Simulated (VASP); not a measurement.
All values below come from LDA (Ceperley-Alder, Perdew-Zunger), VASP's LDA PAW potentials (set 64) (plane waves; VASP).

VASP input:

File KPOINTS:
```
kpoints
0
gamma
8 8 5
```

POSCAR:
```
CdI2
1
    2.0833495876    -3.6084676087     0.0000000000
    2.0833495876     3.6084676087     0.0000000000
    0.0000000000     0.0000000000     6.6426940578
Cd I
1 2
Direct
  0.0000000000   0.0000000000   0.0000000000
  0.3333330000   0.6666670000   0.2547151981
  0.6666670000   0.3333330000   0.7452848019
```

INCAR:
```
SYSTEM=CdI2
PREC=Accurate; ENCUT=400; LREAL=.False.
LASPH=.True.; NBANDS=51
EDIFF=1E-7; NELM=100; ALGO=Normal
LMAXMIX=4
ISMEAR=0; SIGMA=0.01
LWAVE=.False.; LCHARG=.False.; NEDOS=1001
LOPTICS=.True.; CSHIFT=0.1
```

POTCAR, in this order: Cd I (LDA.64 set). Program: vasp_std.

What VASP printed:

### OSZICAR
```
       N       E                     dE             d eps       ncg     rms          rms(c)
DAV:   1     0.159329477369E+03    0.15933E+03   -0.84656E+03  4272   0.354E+02
DAV:   2     0.124779538656E+01   -0.15808E+03   -0.14373E+03  4785   0.119E+02
DAV:   3    -0.739315568264E+01   -0.86410E+01   -0.85659E+01  5053   0.293E+01
DAV:   4    -0.747882984087E+01   -0.85674E-01   -0.85639E-01  4872   0.280E+00
DAV:   5    -0.748064305935E+01   -0.18132E-02   -0.18131E-02  5005   0.389E-01    0.780E+00
DAV:   6    -0.720782329892E+01    0.27282E+00   -0.18998E-01  5024   0.311E+00    0.609E+00
DAV:   7    -0.717577964701E+01    0.32044E-01   -0.75569E-02  4928   0.976E-01    0.195E+00
DAV:   8    -0.717367975234E+01    0.20999E-02   -0.14389E-02  4805   0.632E-01    0.387E-01
DAV:   9    -0.717345940966E+01    0.22034E-03   -0.71708E-04  5072   0.103E-01    0.165E-01
DAV:  10    -0.717344114360E+01    0.18266E-04   -0.11252E-04  4629   0.280E-02    0.449E-02
DAV:  11    -0.717344000925E+01    0.11343E-05   -0.77080E-06  4928   0.129E-02    0.297E-02
DAV:  12    -0.717344046649E+01   -0.45725E-06   -0.64452E-07  4917   0.277E-03    0.104E-02
DAV:  13    -0.717344041707E+01    0.49421E-07   -0.76659E-08  3904   0.107E-03
   1 F= -.71734404E+01 E0= -.71734404E+01  d E =-.523101E-13
 imaginary and real dielectric function
```

OUTCAR:
```
------------------------ aborting loop because EDIFF is reached ----------------------------------------
  FORCE on cell =-STRESS in cart. coord.  units (eV):
  Direction    XX          YY          ZZ          XY          YZ          ZX
  --------------------------------------------------------------------------------------
  Total       -0.0279965     -0.0279965     -0.0183907     -0.0000000      0.0000000      0.0000000
  in kB       -0.4491131     -0.4491132     -0.2950193     -0.0000000      0.0000000      0.0000000
  external PRESSURE =      -0.3977485 kB  Pullay stress =       0.0000000 kB
  volume of cell :       99.88
      direct lattice vectors                 reciprocal lattice vectors
     2.083349588 -3.608467609  0.000000000     0.239998128 -0.138562973  0.000000000
     2.083349588  3.608467609  0.000000000     0.239998128  0.138562973  0.000000000
     0.000000000  0.000000000  6.642694058     0.000000000  0.000000000  0.150541330
  FREE ENERGIE OF THE ION-ELECTRON SYSTEM (eV)
  ---------------------------------------------------
  free  energy   TOTEN  =        -7.1734404171 eV

  energy  without entropy=       -7.1734404171  energy(sigma->0) =       -7.17344042

 plasma frequency squared (from intraband transitions) (eV^2)
  --------------------------------------------------------------------------------------
       0.000      -0.000       0.000
       0.000       0.000       0.000
       0.000       0.000       0.000

 plasma frequency squared (from interband transitions, int dw w eps(2)(w)) (eV^2)
  --------------------------------------------------------------------------------------
     271.011       0.000      -0.000       0.000      -0.000      -0.000
       0.000      -0.000     271.011       0.000       0.000      -0.000
      -0.000       0.000       0.000       0.000     270.354       0.000
```
(Selected blocks of OUTCAR.)

The dielectric response may not be converged in the k-mesh; for small gaps it tends to come out too large.

The compound is CdI2 in the 1T layered structure. It was relaxed first, which changed the volume by -6 %.
